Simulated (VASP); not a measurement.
Input of a VASP 6.6.1 run:

File INCAR:

```
PREC = Accurate
ENCUT = 600
EDIFF = 1E-6
ISMEAR = 0
SIGMA = 0.05
LREAL = False
LASPH = True
NELM = 80
ALGO = Fast
ISIF = 3
LWAVE = False
LCHARG = False
GGA = PE
IBRION = 2
NSW = 40
EDIFFG = -0.02
LATTICE_CONSTRAINTS = .FALSE. .FALSE. .TRUE.
KPAR = 8
```

The input KPOINTS:

```
Automatic mesh
0
Gamma
  7 5 1
```

File POSCAR:

```
GaBPN
1.0
    3.1958207093      0.0000000000      0.0000000000
    0.0000000000      4.5195729900      0.0000000000
    0.0000000000      0.0000000000     25.5668267969
B P Ga N
8 8 8 8
Direct
    0.0000000000      0.0000000000      0.0000000000
    0.5000000000      0.5000000000      0.0628824700
    0.0000000000      0.0000000000      0.1257649401
    0.5000000000      0.5000000000      0.1886474101
    0.0000000000      0.0000000000      0.2515298802
    0.5000000000      0.5000000000      0.3144123502
    0.0000000000      0.0000000000      0.3772948202
    0.5000000000      0.5000000000      0.4401772903
    0.0000000000      0.2500000000      0.0628824700
    0.5000000000      0.7500000000      0.0000000000
    0.0000000000      0.2500000000      0.1886474101
    0.5000000000      0.7500000000      0.1257649401
    0.0000000000      0.2500000000      0.3144123502
    0.5000000000      0.7500000000      0.2515298802
    0.0000000000      0.2500000000      0.4401772903
    0.5000000000      0.7500000000      0.3772948202
    0.0000000000      0.0000000000      0.5030597603
    0.5000000000      0.5000000000      0.5651772903
    0.0000000000      0.0000000000      0.6272948202
    0.5000000000      0.5000000000      0.6894123502
    0.0000000000      0.0000000000      0.7515298802
    0.5000000000      0.5000000000      0.8136474101
    0.0000000000      0.0000000000      0.8757649401
    0.5000000000      0.5000000000      0.9378824700
    0.0000000000      0.2500000000      0.5651772903
    0.5000000000      0.7500000000      0.5030597603
    0.0000000000      0.2500000000      0.6894123502
    0.5000000000      0.7500000000      0.6272948202
    0.0000000000      0.2500000000      0.8136474101
    0.5000000000      0.7500000000      0.7515298802
    0.0000000000      0.2500000000      0.9378824700
    0.5000000000      0.7500000000      0.8757649401
```

Potentials or basis: VASP PAW PBE potentials, release 64 (B, P, Ga_d, N).

Command:

```console
$ cat potpaw_PBE.64/B/POTCAR potpaw_PBE.64/P/POTCAR potpaw_PBE.64/Ga_d/POTCAR potpaw_PBE.64/N/POTCAR > POTCAR
$ mpirun -np 8 vasp_std > vasp.out
```

Question: Predict the space group after relaxing (to 0.05 Å).

Answer: Pmn2_1 (No. 31).

Question: What does it give for the relaxed volume?

Answer: 11.64 Å³/atom.

Question: Predict the band gap on the k mesh.

Answer: 0.69 eV, direct.

Final structure:
```xyz
32
Lattice="3.1958 0.0000 0.0000 0.0000 4.5196 0.0000 0.0000 0.0000 25.7959" Properties=species:S:1:pos:R:3 pbc="T T T"
B     0.0000    0.2121   25.7121
B     1.5979    2.4665    1.7055
B     0.0000    0.2023    3.2432
B     1.5979    2.4644    4.8950
B     0.0000    0.2046    6.4700
B     1.5979    2.4621    8.1217
B     0.0000    0.2066    9.6594
B     1.5979    2.4718   11.4485
P     0.0000    1.3372    1.6162
P     1.5979    3.6034    0.1329
P     0.0000    1.3322    4.8613
P     1.5979    3.5918    3.2931
P     0.0000    1.3321    8.0719
P     1.5979    3.5919    6.5036
P     0.0000    1.3438   11.2317
P     1.5979    3.5967    9.7485
Ga    0.0000    4.3389   12.9619
Ga    1.5979    2.0506   14.5111
Ga    0.0000    4.3107   16.1773
Ga    1.5979    2.0526   17.7592
Ga    0.0000    4.3123   19.4010
Ga    1.5979    2.0509   20.9830
Ga    0.0000    4.3103   22.6492
Ga    1.5979    2.0792   24.1988
N     0.0000    0.9179   14.5814
N     1.5979    3.1850   12.8567
N     0.0000    0.9168   17.7868
N     1.5979    3.1745   16.1356
N     0.0000    0.9147   21.0247
N     1.5979    3.1766   19.3734
N     0.0000    0.9251   24.3038
N     1.5979    3.1775   22.5790
```

PBE gaps usually lie below the measured ones, often by a third to a half.

Cost: the PBE cell relaxation behind this (32 atoms in its input) took 96 min of wall time on 8 MPI ranks of Intel Xeon Platinum 8488C (Sapphire Rapids). The host was shared with other jobs.
